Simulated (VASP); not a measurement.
The cell holds one TiS₂ (1T layered) monolayer, with vacuum along c.

Consider the following.

```xyz
3
Lattice="3.3534 0.0000 0.0000 -1.6767 2.9041 0.0000 0.0000 0.0000 18.7392" Properties=species:S:1:pos:R:3 pbc="T T T"
S      1.6767     0.9680     7.9482
S      0.0000     1.9361    10.7910
Ti     0.0000     0.0000     9.3696
```

Level of theory: PBEsol GGA, VASP's PBE PAW potentials (set 64) (plane waves; VASP 6.6.1). Run with 400 eV cut-off, 18×18×1 Γ-centred mesh, first-order Methfessel-Paxton smearing of 0.10 eV, potentials S Ti_sv.

Q: Predict its energy to cut it from the bulk, per area, work function, band gap (on the k-mesh).

A: 
```
Item                                                                        Result
----------------------------------------  ----------------------------------------
energy to cut it from the bulk, per area                                6.6 meV/Å²
work function                                                              5.76 eV
band gap (on the k-mesh)                  none (metal, semimetal or under 0.01 eV)
```

The cell is a sheet with vacuum, built from TiS2 (1T layered).
